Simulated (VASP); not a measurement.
TiRuN2:

```
CELL_PARAMETERS angstrom
2.77535 0.00000 0.00000
0.00000 2.77535 0.00000
0.00000 0.00000 5.59922
ATOMIC_POSITIONS crystal
Ti 0.00000 0.00000 0.50000
Ru 0.00000 0.00000 0.00000
N 0.50000 0.50000 0.22606
N 0.50000 0.50000 0.77394
```

The cell was built by a generator and needn't be a form met in nature.

```yaml
Program: VASP 6.6.1
Task: relaxation of cell and atoms
Functional: PBE
Potentials_or_basis: VASP PAW PBE potentials, release 64 (Ti_sv, Ru_pv, N)
Cutoff: 520 eV
k_mesh: 6 × 6 × 3
Occupations: gaussian, width 0.15 eV
Spin: no spin polarisation
```

At the start: pressure -27.0 GPa; volume 10.78 Å³/atom.

Problem. Where does the relaxation end?

Solution. Over 9 steps the energy falls by 181.5 meV/atom and the volume is 9.37 Å³/atom (-13.1 %); space group P4/mmm (No. 123, to 0.05 Å).

The path:
```csv
step,energy change (eV),largest force (eV/Å),pressure (GPa),volume (Å³)
1,0.0000,0.9280,-27.01,43.13
2,0.0937,1.7502,53.17,32.75
3,-0.5591,1.3896,0.88,37.63
4,-0.5602,1.3967,1.67,37.48
5,-0.6911,0.6342,2.31,37.21
6,-0.7200,0.0066,3.58,36.98
7,-0.7205,0.0779,3.58,37.00
8,-0.7147,0.0216,-4.84,38.15
9,-0.7260,0.0313,-0.21,37.46
```

Final structure:
```
Ti Ru N
1.0
     2.66961    0.00000    0.00000
     0.00000    2.66961    0.00000
     0.00000    0.00000    5.25643
Ti Ru N
1 1 2
Direct
  0.00000 0.00000 0.50000
  0.00000 0.00000 0.00000
  0.50000 0.50000 0.25136
  0.50000 0.50000 0.74864
```

Caveat: the k mesh is coarse (spacing up to 0.38 Å⁻¹), so the values aren't converged; the relaxation stopped at a loose force limit of 0.08 eV/Å, so its end isn't a converged minimum.

The PBE cell relaxation behind this (4 atoms in its input) needed 36 s on one MPI rank of Intel Xeon 6975P-C (Granite Rapids). Command: `mpirun -np 1 vasp_std > vasp.out`. The host was shared, so the time is rough.
